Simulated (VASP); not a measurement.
## Core-hole spectrum of BaTiO3

Wanted: the near-edge structure of BaTiO3. The cell has space group R3m. The start is a cell from a database of measured crystal structures.

Method: LDA, no spin polarisation; plane waves and PAW (Ti_sv, Ba_sv_GW, Ti_sv, O), in the first sound run; inputs show where later runs differ, in VASP 6.6.1.

## (1) Set-up

Symmetry: R3m, No. 160, trigonal system. Conventional cell: a = 5.655 Å, b = 5.655 Å, c = 6.955 Å, α = 90.00°, β = 90.00°, γ = 120.00°. Ti has 6 O at 1.87 to 2.14 Å nearest. Nearest to Ba lie 12 O at 2.79 to 2.89 Å. Nearest to O lie 2 Ti at 1.87 to 2.14 Å and 4 Ba at 2.79 to 2.89 Å. Farther neighbours and most contacts between anions are not listed.

As a file:

```xyz
10
Lattice="-2.8274 4.8971 0.0000 2.8274 4.8971 0.0000 0.0000 -3.2648 -4.6368" Properties=species:S:1:pos:R:3 pbc="T T T"
Ti    0.0000    0.0000   -3.5854
Ba    0.0000    3.2648   -2.3184
Ba    0.0000    0.0000    0.0000
Ti    0.0000    6.5295   -1.2670
O     1.3885   -0.8017   -4.5563
O     1.3885    5.7279   -2.2379
O    -1.3885   -0.8017   -4.5563
O    -1.3885    5.7279   -2.2379
O     0.0000    1.6033   -4.5563
O     0.0000    8.1328   -2.2379
```

## (2) Supercell without a hole

The cell without a hole gives, with ICORELEVEL = 1, the Kohn-Sham core levels of the initial state. It is a supercell, which puts a hole 5.7 Å from its nearest image.

The input, INCAR:

```
SYSTEM = BaTiO3
PREC = Accurate
ENCUT = 400
EDIFF = 1E-05
NELM = 100
ISMEAR = 0
SIGMA = 0.05
LREAL = .FALSE.
ALGO = Normal
GGA = CA
NBANDS = 50
LASPH = .TRUE.
LWAVE = .FALSE.
LCHARG = .FALSE.
KPAR = 2
NCORE = 4
ICORELEVEL = 1
```

The input, POSCAR:

```
BaTiO3
1.0
   -2.8273666084      4.8971426173      0.0000000000
    2.8273666084      4.8971426173      0.0000000000
    0.0000000000     -3.2647617448     -4.6367869864
Ti Ba Ti O
1 2 1 6
Direct
    0.2577500000      0.2577500000      0.7732500000
    0.5000000000      0.5000000000      0.5000000000
    0.0000000000      0.0000000000      0.0000000000
    0.7577500000      0.7577500000      0.2732500000
    0.0001500000      0.4912500000      0.9826500000
    0.5001500000      0.9912500000      0.4826500000
    0.4912500000      0.0001500000      0.9826500000
    0.9912500000      0.5001500000      0.4826500000
    0.4912500000      0.4912500000      0.9826500000
    0.9912500000      0.9912500000      0.4826500000
```

The input, KPOINTS:

```
Automatic mesh
0
Gamma
3 3 3
0 0 0
```

The projector-augmented-wave data sets are Ti_sv, Ba_sv_GW, Ti_sv and O (PBE family, release 64).

Command:

```console
mpirun -np 8 vasp_std
```

Log:

```text
[banner, memory and clock lines left out]
running    8 mpi-ranks, on    1 nodes
 distrk:  each k-point on    4 cores,    2 groups
 distr:  one band on    4 cores,    1 groups

 POSCAR found type information on POSCAR TiBaTiO
 POSCAR found :  4 types and      10 ions
|                                                                             |
|               ----> ADVICE to this user running VASP <----                  |
|                                                                             |
|     You enforced a specific xc type in the INCAR file but a different       |
|     [... a line on the potential file left out ...]
|     I HOPE YOU KNOW WHAT YOU ARE DOING!                                     |
|                                                                             |

 LDA part: xc-table for (Slater(with rela. corr.)+CA(PZ))
 , standard interpolation
 POSCAR, INCAR and KPOINTS ok, starting setup
 FFT: planning ... GRIDC
 FFT: planning ... GRID_SOFT
 FFT: planning ... GRID
 WAVECAR not read
 entering main loop
       N       E                     dE             d eps       ncg     rms          rms(c)
DAV:   1     0.120102926591E+04    0.12010E+04   -0.30545E+04   600   0.149E+03
DAV:   2     0.172277896126E+03   -0.10288E+04   -0.99834E+03   648   0.601E+02
DAV:   3    -0.879333847700E+02   -0.26021E+03   -0.24834E+03  1040   0.275E+02
DAV:   4    -0.110611464681E+03   -0.22678E+02   -0.22550E+02  1088   0.106E+02
DAV:   5    -0.112129067753E+03   -0.15176E+01   -0.15162E+01  1136   0.228E+01    0.333E+01
DAV:   6    -0.919004139089E+02    0.20229E+02   -0.10908E+02   928   0.758E+01    0.125E+01
DAV:   7    -0.920844381251E+02   -0.18402E+00   -0.25360E+01  1000   0.337E+01    0.110E+01
DAV:   8    -0.918399060363E+02    0.24453E+00   -0.21508E+00   992   0.104E+01    0.675E+00
DAV:   9    -0.916922406960E+02    0.14767E+00   -0.58952E-01   982   0.603E+00    0.194E+00
DAV:  10    -0.916954928929E+02   -0.32522E-02   -0.22197E-01   960   0.302E+00    0.685E-01
DAV:  11    -0.916925574576E+02    0.29354E-02   -0.85451E-02   976   0.152E+00    0.675E-01
DAV:  12    -0.916889091936E+02    0.36483E-02   -0.13564E-02   926   0.104E+00    0.212E-01
DAV:  13    -0.916891111914E+02   -0.20200E-03   -0.68268E-03   992   0.404E-01    0.186E-01
DAV:  14    -0.916886097512E+02    0.50144E-03   -0.11286E-03   800   0.312E-01    0.791E-02
DAV:  15    -0.916885395735E+02    0.70178E-04   -0.32370E-04  1064   0.123E-01    0.348E-02
DAV:  16    -0.916885356424E+02    0.39311E-05   -0.52152E-05   730   0.506E-02
   1 F= -.91688536E+02 E0= -.91688536E+02  d E =-.120348E-12
```

The job ended after 6 s (8 MPI ranks of AMD EPYC 9R45, shared host; peak memory 1 GiB).

The logs omit lines about the potential files and the build; timing stands in the text.

From OUTCAR (step 2):

```text
ion  position               nearest neighbor table
   1  0.258  0.258  0.773-   5 1.87   7 1.87   9 1.87   8 2.14   6 2.14  10 2.14
   2  0.500  0.500  0.500-
   3  0.000  0.000  0.000-
   4  0.758  0.758  0.273-   6 1.87   8 1.87  10 1.87   5 2.14   7 2.14   9 2.14
   5  0.000  0.491  0.983-   1 1.87   4 2.14
   6  0.500  0.991  0.483-   4 1.87   1 2.14
   7  0.491  0.000  0.983-   1 1.87   4 2.14
   8  0.991  0.500  0.483-   4 1.87   1 2.14
   9  0.491  0.491  0.983-   1 1.87   4 2.14
  10  0.991  0.991  0.483-   4 1.87   1 2.14

  LATTYP: Found a trigonal (rhomboedric) cell.
 ALAT       =     5.6708432185
 COS(alpha) =     0.5028368125

 Subroutine GETGRP returns: Found  6 space group operations
 (whereof  6 operations were pure point group operations)

The static configuration has the point symmetry C_3v.

 Found      6 irreducible k-points:

   k-points           NKPTS =      6   k-points in BZ     NKDIM =      6   number of bands    NBANDS=     50

   dimension x,y,z NGX =    40 NGY =   40 NGZ =   40
   dimension x,y,z NGXF=    80 NGYF=   80 NGZF=   80

   ENCUT  =  400.0 eV  29.40 Ry    5.42 a.u.   9.22  9.22  9.25*2*pi/ulx,y,z

   NELECT =      80.0000    total number of electrons

 k-points in reciprocal lattice and weights: Automatic mesh
   0.00000000  0.00000000  0.00000000       0.037
   0.33333333 -0.00000000  0.00000000       0.222
   0.33333333  0.33333333 -0.00000000       0.222
  -0.33333333  0.33333333  0.00000000       0.222
   0.00000000  0.00000000  0.33333333       0.074
   0.33333333 -0.00000000  0.33333333       0.222

 the core state eigenenergies are
   1-  1s  -4857.4068  2s   -526.2888  2p   -433.5522
   2-  1s -37234.8256  2s  -5872.3145  2p  -5263.5213  3s  -1227.8330  3p  -1032.7667
       3d   -749.7220  4s   -228.9778  4p   -166.0872  4d    -74.8331
   3-  1s -37234.8254  2s  -5872.3144  2p  -5263.5212  3s  -1227.8329  3p  -1032.7666
       3d   -749.7219  4s   -228.9777  4p   -166.0871  4d    -74.8330
   4-  1s  -4857.4077  2s   -526.2894  2p   -433.5528
   5-  1s   -499.2734
   6-  1s   -499.2732
   7-  1s   -499.2734
   8-  1s   -499.2732
   9-  1s   -499.2734
  10-  1s   -499.2732

 E-fermi :   5.2218

 k-point     1 :       0.0000    0.0000    0.0000
  band No.  band energies     occupation
    ...
     36       4.6195      2.00000
     37       4.6195      2.00000
     38       4.9638      2.00000
     39       4.9638      2.00000
     40       4.9824      2.00000
     41       7.3049      0.00000
     42       7.3049      0.00000
     43       7.4615      0.00000
     44       9.3098      0.00000
     45       9.4599      0.00000
    ...

 k-point     2 :       0.3333   -0.0000    0.0000
  band No.  band energies     occupation
    ...
     36       4.3820      2.00000
     37       4.4446      2.00000
     38       4.4520      2.00000
     39       4.4848      2.00000
     40       4.6451      2.00000
     41       7.7481      0.00000
     42       7.9707      0.00000
     43       7.9991      0.00000
     44       8.8085      0.00000
     45       8.9899      0.00000
    ...

 k-point     3 :       0.3333    0.3333   -0.0000
  band No.  band energies     occupation
    ...
     36       4.1744      2.00000
     37       4.2738      2.00000
     38       4.2791      2.00000
     39       4.3004      2.00000
     40       4.9287      2.00000
     41       7.4277      0.00000
     42       8.3760      0.00000
     43       8.4724      0.00000
     44       8.9015      0.00000
     45       8.9744      0.00000
    ...

  Total       -8.5250636     -8.5250636     -8.6255647      0.0000000      0.0000000      0.0000000
  in kB     -106.3741726   -106.3741726   -107.6282061      0.0000000      0.0000000      0.0000000
  external PRESSURE =    -106.7921838 kB  Pullay stress =       0.0000000 kB

  energy-cutoff  :      400.00
  volume of cell :      128.40
      direct lattice vectors                 reciprocal lattice vectors
    -2.827366608  4.897142617  0.000000000    -0.176843002  0.102100355 -0.071888861
     2.827366608  4.897142617  0.000000000     0.176843002  0.102100355 -0.071888861
     0.000000000 -3.264761745 -4.636786986     0.000000000  0.000000000 -0.215666582

 POSITION                                       TOTAL-FORCE (eV/Angst)
 -----------------------------------------------------------------------------------
      0.00000      0.00000     -3.58540        -0.000000     -0.000000      0.060111
      0.00000      3.26476     -2.31839        -0.000000      0.000000     -0.169683
      0.00000      0.00000      0.00000        -0.000000      0.000000     -0.169728
      0.00000      6.52952     -1.26700        -0.000000     -0.000000      0.059849
      1.38852     -0.80166     -4.55634         0.035530     -0.020513      0.036514
      1.38852      5.72786     -2.23795         0.035366     -0.020418      0.036636
     -1.38852     -0.80166     -4.55634        -0.035530     -0.020513      0.036514
     -1.38852      5.72786     -2.23795        -0.035366     -0.020418      0.036636
      0.00000      1.60332     -4.55634        -0.000000      0.041027      0.036514
      0.00000      8.13285     -2.23795        -0.000000      0.040837      0.036636
 -----------------------------------------------------------------------------------
    total drift:                               -0.000000     -0.000012      0.004624

  FREE ENERGIE OF THE ION-ELECTRON SYSTEM (eV)
  ---------------------------------------------------
  free  energy   TOTEN  =       -91.6885356424 eV

  energy  without entropy=      -91.6885356424  energy(sigma->0) =      -91.68853564

[... 3 further parts left out ...]
```

These are scalar-relativistic Kohn-Sham levels of the ground state, with no core hole, so they are not binding energies. The PAW data sets were made with PBE, though LDA sets exist; this is a small mismatch.

This step gave:

```
free energy (TOTEN) : -91.6885 eV
Fermi energy        : 5.222 eV
pressure            : -10.68 GPa
```

The two shallowest core shells; atoms whose shallowest level rounds to another's at 0.01 eV are left out. Core levels, by row:

```csv
atom,shell,level below the valence-band top (eV)
Ti1,2s,531.3
Ti1,2p,438.5
Ba2,4p,171.1
Ba2,4d,79.82
O5,1s,504.3
```

(Part 1 of 3 ends here.)

[Lines on the potential files, build, host, timing and source positions are cut from VASP's logs without a mark.]

[Logs are printed without paths, hosts, clocks, repeated set-up lines and the standing remarks that a program may print on its own settings, such as how far it seeks lower states.]

[Hosts, paths, dates, database ids (printed as entryN), source tags and the programs' standing remarks are cut or masked in the printed files.]
